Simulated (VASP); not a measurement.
# CaTlBr3 in VASP: notebook

The runs below take CaTlBr3 through single point, with r2SCAN.

Program: VASP 6.6.1. These are calculated values, not measurements. Logs are shortened: lines on timing, memory, paths and dates and some standing lists are left out, and cuts for length are marked.

## Step 1: The cell of the first run

The structure is cubic, space group Pm-3m (No. 221). The conventional cell has a = 5.631 Å, b = 5.631 Å, c = 5.631 Å, α = 90.00°, β = 90.00°, γ = 90.00°. Tl (site symmetry m-3m) has 12 Br at 3.98 Å and 8 Ca at 4.88 Å within 5.2 Å. Within 3.7 Å of Ca (site symmetry m-3m) lie 6 Br at 2.82 Å. Within 3.7 Å of Br (site symmetry 4/mmm) lie 2 Ca at 2.82 Å.

## Step 2: Single point, r2SCAN

POSCAR reads:

```
CaTlBr3
1.0
    5.6310499822      0.0000000000      0.0000000000
    0.0000000000      5.6310499822      0.0000000000
    0.0000000000      0.0000000000      5.6310499822
Tl Ca Br
1 1 3
Direct
    0.0000000000      0.0000000000      0.0000000000
    0.5000000000      0.5000000000      0.5000000000
    0.5000000000      0.5000000000      0.0000000000
    0.5000000000      0.0000000000      0.5000000000
    0.0000000000      0.5000000000      0.5000000000
```

INCAR.step1 reads:

```
SYSTEM = CaTlBr3
PREC     = Accurate       ! precision mode
ENCUT    = 520            ! plane-wave cutoff, eV
ISMEAR   = 0              ! smearing method
SIGMA    = 0.01           ! smearing width, eV
LREAL    = .False.        ! projectors in reciprocal space
LASPH    = .True.         ! aspherical terms in the spheres
NELM     = 100            ! most SCF steps
NBANDS   = 30             ! bands
GGA      = PE             ! functional
ALGO     = Normal         ! electronic algorithm
EDIFF    = 1E-4           ! SCF threshold, eV
LWAVE    = .True.         ! write WAVECAR
LCHARG   = .False.        ! write CHGCAR
```

INCAR.step2 reads:

```
SYSTEM = CaTlBr3
PREC     = Accurate       ! precision mode
ENCUT    = 520            ! plane-wave cutoff, eV
EDIFF    = 1E-6           ! SCF threshold, eV
ISMEAR   = 0              ! smearing method
SIGMA    = 0.01           ! smearing width, eV
LREAL    = .False.        ! projectors in reciprocal space
LASPH    = .True.         ! aspherical terms in the spheres
NELM     = 100            ! most SCF steps
ALGO     = Normal         ! electronic algorithm
ISIF     = 2              ! what is computed and relaxed
LWAVE    = .False.        ! write WAVECAR
LCHARG   = .True.         ! write CHGCAR
METAGGA  = R2SCAN         ! meta-GGA
LMIXTAU  = .True.       
LELF     = .True.         ! ELF
LVHAR    = .True.       
NBANDS   = 30             ! bands
ISTART   = 1
```

KPOINTS reads:

```
Automatic mesh
0
Gamma
  4 4 4
  0 0 0
```

Potentials or basis: VASP PAW PBE potentials, release 64 (Tl_d, Ca_sv, Br).

On the command line:

```
$ cat potpaw_PBE.64/Tl_d/POTCAR potpaw_PBE.64/Ca_sv/POTCAR potpaw_PBE.64/Br/POTCAR > POTCAR
$ cp INCAR.step1 INCAR
$ mpirun -np 1 vasp_std > vasp.out
$ cp INCAR.step2 INCAR
$ mpirun -np 1 vasp_std > vasp.out
```

OUTCAR:

```text
SYSTEM = CaTlBr3
   PREC = Accurate
   ENCUT = 520
   EDIFF = 1E-6
   ISMEAR = 0
   LREAL = .False.
   LASPH = .True.
   NELM = 100
   ISIF = 2
   METAGGA = R2SCAN
   ISTART = 1

 ion  position               nearest neighbor table
   1  0.000  0.000  0.000-
   2  0.500  0.500  0.500-   3 2.82   4 2.82   5 2.82   3 2.82   4 2.82   5 2.82
   3  0.500  0.500  0.000-   2 2.82   2 2.82
   4  0.500  0.000  0.500-   2 2.82   2 2.82
   5  0.000  0.500  0.500-   2 2.82   2 2.82

  LATTYP: Found a simple cubic cell.
 ALAT       =     5.6310499822

  Lattice vectors:

 A1 = (   5.6310499822,   0.0000000000,   0.0000000000)
 A2 = (   0.0000000000,   5.6310499822,   0.0000000000)
 A3 = (   0.0000000000,   0.0000000000,   5.6310499822)

Analysis of symmetry for initial positions (statically):
=====================================================================
 Subroutine PRICEL returns:
 Original cell was already a primitive cell.

 Routine SETGRP: Setting up the symmetry group for a
 simple cubic supercell.

 Subroutine GETGRP returns: Found 48 space group operations
 (whereof 48 operations were pure point group operations)
 out of a pool of 48 trial point group operations.

The static configuration has the point symmetry O_h .

Analysis of symmetry for dynamics (positions and initial velocities):
=====================================================================
 Subroutine PRICEL returns:
 Original cell was already a primitive cell.

 Routine SETGRP: Setting up the symmetry group for a
 simple cubic supercell.

 Subroutine GETGRP returns: Found 48 space group operations
 (whereof 48 operations were pure point group operations)
 out of a pool of 48 trial point group operations.

The dynamic configuration has the point symmetry O_h .

 Subroutine INISYM returns: Found 48 space group operations
 (whereof 48 operations are pure point group operations),
 and found     1 'primitive' translations

----------------------------------------------------------------------------------------

                                     Primitive cell

  volume of cell :     178.5534

  direct lattice vectors                    reciprocal lattice vectors
     5.631049982  0.000000000  0.000000000     0.177586774  0.000000000  0.000000000
     0.000000000  5.631049982  0.000000000     0.000000000  0.177586774  0.000000000
     0.000000000  0.000000000  5.631049982     0.000000000  0.000000000  0.177586774
[... 75 lines left out ...]
   EDIFF  = 0.1E-05   stopping-criterion for ELM
   LREAL  =      F    real-space projection
   EDIFFG = 0.1E-04   stopping-criterion for IOM
   NSW    =      0    number of steps for IOM
   IBRION =     -1    ionic relax: 0-MD 1-quasi-New 2-CG
   NFREE  =      0    steps in history (QN), initial steepest desc. (CG)
   ISIF   =      2    stress and relaxation
   ISYM   =      2    0-nonsym 1-usesym 2-fastsym
   POTIM  = 0.5000    time-step for ionic-motion
   TEBEG  =    0.0;   TEEND  =   0.0 temperature during run
   PSTRESS=    0.0 pullay stress
   NELECT =      44.0000    total number of electrons
   NUPDOWN=      -1.0000    fix difference up-down
   EMIN   =  10.00;   EMAX   =-10.00  energy-range for DOS
   EFERMI =   0.00;   METHOD = LEGACY
   ISMEAR =     0;   SIGMA  =   0.01  broadening in eV -4-tet -1-fermi 0-gaus
   EFERMI_NEDOS =   21; number of points for ismear=-14 and -15
   IALGO  =     38    algorithm
   IMIX   =      4    mixing-type and parameters
     AMIX     =   0.40;   BMIX     =  1.00
     AMIX_MAG =   1.60;   BMIX_MAG =  1.00
  volume/ion in A,a.u.               =      35.71       240.99
  Fermi-wavevector in a.u.,A,eV,Ry     =   1.026368  1.939554 14.332796  1.053431
  Thomas-Fermi vector in A             =   2.160257
   LORBIT       =      0    0 simple, 1 ext, 2 COOP (PROOUT), +10 PAW based schemes
   METAGGA = R2SCAN    functional components
   LHFCALC =     F    Hartree Fock is set to
   AEXX    =    0.0000 exact exchange contribution
   IVDW    =     0    specifies the selected vdW correction
   LEPSILON=     F    determine dielectric tensor
   LRPA    =     F    only Hartree local field effects (RPA)
 non-spin polarized calculation
 Gauss-broadening in eV      SIGMA  =   0.01
  energy-cutoff  :      520.00
  volume of cell :      178.55
 maximum number of plane-waves:      4828
 NGX is ok and might be reduce to    42
   NGX = 21   NGY = 21   NGZ = 21

 number of electron      43.9999993 magnetization

 Free energy of the ion-electron system (eV)
  ---------------------------------------------------
  ext. energy  EPLUGINS =         0.00000000
  ---------------------------------------------------
  free energy    TOTEN  =      -108.60592460 eV

  energy without entropy =     -108.60592460  energy(sigma->0) =     -108.60592460

 E-fermi :  -0.2712     XC(G=0):  -8.2905

 val. band max:       -0.4117119436   @ k =   0.5000   0.5000   0.5000
 cond. band min:       3.3291502230   @ k =   0.5000   0.0000   0.0000
 fundamental gap:      3.7408621666
 Fermi energy:        -0.2711880034

 k-point     1 :       0.0000    0.0000    0.0000
  band No.  band energies     occupation
      1     -40.7389      2.00000
      2     -20.9126      2.00000
      3     -20.9126      2.00000
      4     -20.9126      2.00000
      5     -14.0187      2.00000
      6     -13.6344      2.00000
[... 319 lines left out ...]
     29       7.2647      0.00000
     30       7.2647      0.00000

------------------------ aborting loop because EDIFF is reached ----------------------------------------

  FORCE on cell =-STRESS in cart. coord.  units (eV):
  Direction    XX          YY          ZZ          XY          YZ          ZX
  --------------------------------------------------------------------------------------
  -------------------------------------------------------------------------------------
  Total        0.0966130      0.0966130      0.0966130      0.0000000      0.0000000     -0.0000000
  in kB        0.8669177      0.8669177      0.8669177      0.0000000      0.0000000     -0.0000000
  external PRESSURE =       0.8669177 kB  Pullay stress =       0.0000000 kB

 VOLUME and BASIS-vectors are now :
 -----------------------------------------------------------------------------
  energy-cutoff  :      520.00
  volume of cell :      178.55
      direct lattice vectors                 reciprocal lattice vectors
     5.631049982  0.000000000  0.000000000     0.177586774  0.000000000  0.000000000
     0.000000000  5.631049982  0.000000000     0.000000000  0.177586774  0.000000000
     0.000000000  0.000000000  5.631049982     0.000000000  0.000000000  0.177586774

 POSITION                                       TOTAL-FORCE (eV/Angst)
 -----------------------------------------------------------------------------------
      0.00000      0.00000      0.00000         0.000000      0.000000      0.000000
      2.81552      2.81552      2.81552         0.000000      0.000000      0.000000
      2.81552      2.81552      0.00000         0.000000      0.000000      0.000000
      2.81552      0.00000      2.81552         0.000000      0.000000      0.000000
      0.00000      2.81552      2.81552         0.000000      0.000000      0.000000
 -----------------------------------------------------------------------------------
    total drift:                                0.000000     -0.000000     -0.000000

  FREE ENERGIE OF THE ION-ELECTRON SYSTEM (eV)
  ---------------------------------------------------
  free  energy   TOTEN  =      -108.6059245978 eV

  energy  without entropy=     -108.6059245978  energy(sigma->0) =     -108.60592460
```

Run time: 2.6 min. Hardware: 1 thread of AMD EPYC 7R13 (Zen 3), shared host; peak memory 0.28 GiB.

Results:

```
Free energy            : -108.6059 eV
Pressure               : 0.1 GPa
Band gap on the k mesh : 3.74 eV (least direct gap 4.16 eV)
```

Caveat: the PAW data sets were made with another functional, which shifts forces and pressure a little; spin-orbit coupling is left out, which moves the levels of the heavy elements. A k mesh can miss the band edges.

## Step 3: Single point, r2SCAN (strain +0.5%)

Changes to POSCAR since step 2:

```diff
@@ -2,5 +2,5 @@
 1.0
-    5.6310499822      0.0000000000      0.0000000000
-    0.0000000000      5.6310499822      0.0000000000
-    0.0000000000      0.0000000000      5.6310499822
+    5.6592052321      0.0000000000      0.0000000000
+    0.0000000000      5.6592052321      0.0000000000
+    0.0000000000      0.0000000000      5.6592052321
 Tl Ca Br
```

INCAR.step1 reads:

```
SYSTEM = CaTlBr3
PREC = Accurate ; ENCUT = 520
ISMEAR = 0 ; SIGMA = 0.01
LREAL = .FALSE. ; LASPH = .TRUE.
NELM = 100 ; NBANDS = 30
GGA = PE ; ALGO = Normal
EDIFF = 1E-4 ; LWAVE = .TRUE.
LCHARG = .FALSE.
```

INCAR.step2 reads:

```
SYSTEM = CaTlBr3
PREC = Accurate ; ENCUT = 520
EDIFF = 1E-6 ; ISMEAR = 0
SIGMA = 0.01 ; LREAL = .FALSE.
LASPH = .TRUE. ; NELM = 100
ALGO = Normal ; ISIF = 2
LWAVE = .FALSE. ; LCHARG = .FALSE.
METAGGA = R2SCAN ; LMIXTAU = .TRUE.
NBANDS = 30 ; ISTART = 1
```

KPOINTS reads:

```
Automatic mesh
0
G
  4 4 4
  0 0 0
```

Potentials or basis: VASP PAW PBE potentials, release 64 (Tl_d, Ca_sv, Br).

On the command line:

```
$ cat potpaw_PBE.64/Tl_d/POTCAR potpaw_PBE.64/Ca_sv/POTCAR potpaw_PBE.64/Br/POTCAR > POTCAR
$ cp INCAR.step1 INCAR
$ mpirun -np 1 vasp_std > vasp.out
$ cp INCAR.step2 INCAR
$ mpirun -np 1 vasp_std > vasp.out
```

Run time: 2.6 min. Hardware: 1 thread of AMD EPYC 7R13 (Zen 3), shared host; peak memory 0.29 GiB.

Results (log left out):

| Property | Result |
| --- | --- |
| Free energy | -108.6050 eV |
| Pressure | -0.3 GPa |
| Band gap on the k mesh | 3.73 eV (least direct gap 4.15 eV) |

Levels at points of the mesh, in eV from the valence-band top:
```
           k point  band 18  band 19  band 20  band 21  band 22  band 23  band 24  band 25  band 26  band 27
(0.00, 0.00, 0.00)    -0.60    -0.60    -0.38    -0.38    -0.38     5.45     5.45     5.45     5.46     5.46
(0.50, 0.00, 0.00)    -1.03    -0.72    -0.64    -0.42    -0.42     3.73     4.91     4.91     5.54     6.67
(0.50, 0.50, 0.00)    -1.08    -1.08    -0.94    -0.94     0.00     4.40     4.63     4.63     6.60     6.60
(0.50, 0.50, 0.50)    -1.44    -1.44     0.00     0.00     0.00     5.29     5.29     5.29     7.30     7.30
```

Caveat: the cell differs from its parent crystal (strain +0.5%); the PAW data sets were made with another functional, which shifts forces and pressure a little; spin-orbit coupling is left out, which moves the levels of the heavy elements. A k mesh can miss the band edges.

## Step 4: Single point, r2SCAN (uniaxial x strain -1.0%)

Changes to POSCAR since step 3:

```diff
@@ -2,5 +2,5 @@
 1.0
-    5.6592052321      0.0000000000      0.0000000000
-    0.0000000000      5.6592052321      0.0000000000
-    0.0000000000      0.0000000000      5.6592052321
+    5.5747394824      0.0000000000      0.0000000000
+    0.0000000000      5.6310499822      0.0000000000
+    0.0000000000      0.0000000000      5.6310499822
 Tl Ca Br
```

INCAR.step1 reads:

```
SYSTEM = CaTlBr3
ALGO = Normal
EDIFF = 1E-4
ENCUT = 520
GGA = PE
ISMEAR = 0
LASPH = .True.
LCHARG = .False.
LREAL = .False.
LWAVE = .True.
NBANDS = 30
NELM = 60
PREC = Accurate
SIGMA = 0.01
```

INCAR.step2 reads:

```
SYSTEM = CaTlBr3
ALGO = Normal
EDIFF = 1E-7
ENCUT = 520
ISIF = 2
ISMEAR = 0
ISTART = 1
LASPH = .True.
LCHARG = .False.
LMIXTAU = .True.
LREAL = .False.
LWAVE = .False.
METAGGA = R2SCAN
NBANDS = 30
NELM = 60
PREC = Accurate
SIGMA = 0.01
```

KPOINTS reads:

```
k-points
0
Gamma
  4 4 4
  0 0 0
```

On the command line:

```
$ cat potpaw_PBE.64/Tl_d/POTCAR potpaw_PBE.64/Ca_sv/POTCAR potpaw_PBE.64/Br/POTCAR > POTCAR
$ cp INCAR.step1 INCAR
$ mpirun -np 1 vasp_std > vasp.out
$ cp INCAR.step2 INCAR
$ mpirun -np 1 vasp_std > vasp.out
```

It took 4.3 min on 1 thread of AMD EPYC 7R13 (Zen 3), shared host; peak memory 0.31 GiB.

Results (log left out):

```
Free energy            : -108.6015 eV
Pressure               : 0.3 GPa
Band gap on the k mesh : 3.72 eV (least direct gap 4.16 eV)
```

Stress tensor (GPa, compression positive):
```
0.66 0.00 0.00
0.00 0.18 0.00
0.00 0.00 0.18
```

Levels at points of the mesh, in eV from the valence-band top:
```csv
k point,band 18,band 19,band 20,band 21,band 22,band 23,band 24,band 25,band 26,band 27
"(0.00, 0.00, 0.00)",-0.63,-0.62,-0.39,-0.39,-0.39,5.44,5.44,5.45,5.53,5.53
"(0.50, 0.00, 0.00)",-1.10,-0.76,-0.63,-0.44,-0.44,3.72,4.93,4.93,5.54,6.76
"(0.00, 0.50, 0.00)",-1.07,-0.76,-0.65,-0.43,-0.43,3.75,4.96,4.97,5.53,6.70
"(0.50, 0.50, 0.00)",-1.13,-1.13,-1.01,-0.98,0.00,4.40,4.67,4.70,6.64,6.69
"(0.00, 0.50, 0.50)",-1.14,-1.14,-0.97,-0.97,-0.02,4.43,4.66,4.66,6.63,6.63
"(0.50, 0.50, 0.50)",-1.50,-1.47,-0.02,0.00,0.00,5.36,5.36,5.36,7.38,7.41
```

Caveat: the cell differs from its parent crystal (uniaxial x strain -1.0%); the PAW data sets were made with another functional, which shifts forces and pressure a little; spin-orbit coupling is left out, which moves the levels of the heavy elements.

(Continued in part 2 of 2.)
